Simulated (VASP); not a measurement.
Method: PBEsol GGA, VASP's PBE PAW potentials (set 64) (plane waves; VASP).

VASP ran on this input.

**POSCAR**
```
SrTe
1
    0.0000000000     3.3072879435     3.3072879435
    3.3072879435     0.0000000000     3.3072879435
    3.3072879435     3.3072879435     0.0000000000
Sr Te
1 1
Direct
  0.0000000000   0.0000000000   0.0000000000
  0.5000000000   0.5000000000   0.5000000000
```

**INCAR**
```
CSHIFT  =  0.1
NBANDS  =  36
EDIFF  =  1E-7
PREC  =  Accurate
SIGMA  =  0.01   # width (eV)
LMAXMIX  =  4   # l cut-off of mixed one-centre charges
ALGO  =  Normal
GGA  =  PS   # PBEsol
LCHARG  =  .False.
LASPH  =  .True.
LWAVE  =  .False.
NEDOS  =  1001
SYSTEM  =  SrTe
ENCUT  =  400   # plane-wave cut-off (eV)
LREAL  =  .False.   # projection in real space or not
ISMEAR  =  0
NELM  =  100   # most electronic steps
LOPTICS  =  .True.
```

File KPOINTS:
```
K-points
0
Gamma
  9 9 9
0 0 0
```

POTCAR, in this order: Sr_sv Te (PBE.64 set). Program: vasp_std.

Output of the run:

### OSZICAR
```
       N       E                     dE             d eps       ncg     rms          rms(c)
DAV:   1     0.582850325876E+02    0.58285E+02   -0.48203E+03  2520   0.314E+02
DAV:   2    -0.639132460854E+01   -0.64676E+02   -0.61425E+02  3168   0.951E+01
DAV:   3    -0.886961468588E+01   -0.24783E+01   -0.24452E+01  3252   0.146E+01
DAV:   4    -0.894219683208E+01   -0.72582E-01   -0.72519E-01  3288   0.220E+00
DAV:   5    -0.894286308102E+01   -0.66625E-03   -0.66621E-03  3168   0.196E-01    0.166E+01
DAV:   6    -0.884215950793E+01    0.10070E+00   -0.26129E-02  3040   0.805E-01    0.100E+01
DAV:   7    -0.883493415869E+01    0.72253E-02   -0.60831E-02  3328   0.976E-01    0.647E-01
DAV:   8    -0.883265017516E+01    0.22840E-02   -0.65859E-03  2780   0.257E-01    0.313E-01
DAV:   9    -0.883279525506E+01   -0.14508E-03   -0.35126E-04  3132   0.505E-02    0.144E-01
DAV:  10    -0.883285538912E+01   -0.60134E-04   -0.29237E-05  2972   0.177E-02    0.478E-02
DAV:  11    -0.883286525768E+01   -0.98686E-05   -0.55481E-06  3116   0.759E-03    0.132E-02
DAV:  12    -0.883286603372E+01   -0.77604E-06   -0.12715E-06  2940   0.394E-03    0.110E-02
DAV:  13    -0.883286595556E+01    0.78156E-07   -0.14551E-07  3396   0.101E-03
   1 F= -.88328660E+01 E0= -.88328660E+01  d E =-.140365E-17
 imaginary and real dielectric function
```

OUTCAR:
```
------------------------ aborting loop because EDIFF is reached ----------------------------------------
  FORCE on cell =-STRESS in cart. coord.  units (eV):
  Direction    XX          YY          ZZ          XY          YZ          ZX
  --------------------------------------------------------------------------------------
  Total       -0.0038949     -0.0038949     -0.0038949      0.0000000      0.0000000      0.0000000
  in kB       -0.0862514     -0.0862514     -0.0862514      0.0000000      0.0000000      0.0000000
  external PRESSURE =      -0.0862514 kB  Pullay stress =       0.0000000 kB
  volume of cell :       72.35
      direct lattice vectors                 reciprocal lattice vectors
     0.000000000  3.307287943  3.307287943    -0.151181273  0.151181273  0.151181273
     3.307287943  0.000000000  3.307287943     0.151181273 -0.151181273  0.151181273
     3.307287943  3.307287943  0.000000000     0.151181273  0.151181273 -0.151181273
 POSITION                                       TOTAL-FORCE (eV/Angst)
 -----------------------------------------------------------------------------------
      0.00000      0.00000      0.00000         0.000000     -0.000000     -0.000000
      3.30729      3.30729      3.30729        -0.000000      0.000000      0.000000
 -----------------------------------------------------------------------------------
    total drift:                                0.000000     -0.000000     -0.000000
  FREE ENERGIE OF THE ION-ELECTRON SYSTEM (eV)
  ---------------------------------------------------
  free  energy   TOTEN  =        -8.8328659556 eV

  energy  without entropy=       -8.8328659556  energy(sigma->0) =       -8.83286596

 plasma frequency squared (from intraband transitions) (eV^2)
  --------------------------------------------------------------------------------------
       0.000       0.000       0.000
       0.000       0.000       0.000
       0.000       0.000       0.000

 plasma frequency squared (from interband transitions, int dw w eps(2)(w)) (eV^2)
  --------------------------------------------------------------------------------------
     290.859       0.000       0.000      -0.000       0.000      -0.000
       0.000       0.000     290.859       0.000       0.000       0.000
       0.000       0.000       0.000      -0.000     290.859       0.000
```
(Selected blocks of OUTCAR.)

The dielectric response may not be converged in the k-mesh; for small gaps it tends to come out too large.

The compound is SrTe in the rock salt structure. It was relaxed first.
